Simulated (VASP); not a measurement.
A 62-atom supercell of GaP (zinc blende) holds Ga vacancy with a neighbouring P vacancy in charge state +1. It is relaxed twice, with the total moment held at 1 and at 3 μB. All values below come from PBE GGA, VASP's PBE PAW potentials (set 64) (plane waves; VASP 6.6.1). Run with PREC = Normal, LREAL = Auto, ISYM = 0, NELECT = 247.0, EDIFF = 1E-5, 400 eV cut-off, 1×1×1 Γ-centred mesh, Gaussian smearing of 0.050 eV, potentials Ga P.

The cell is charged, with a uniform compensating background. The supercell is sampled at Γ alone, which is coarse: total energies, pressure and levels can be off, energies of defects by several tenths of an eV.

**Question.** Which spin state lies lower, and by how much?

**Answer.** In these runs the state with 3 μB comes out lower, by 0.03 eV, which is too little to settle the order. The smearing leaves levels partly filled in the 1 μB state, and its entropy term alone is 0.03 eV. The coarse sampling can shift the difference further.

The cell is a supercell with a defect, built from GaP (zinc blende).
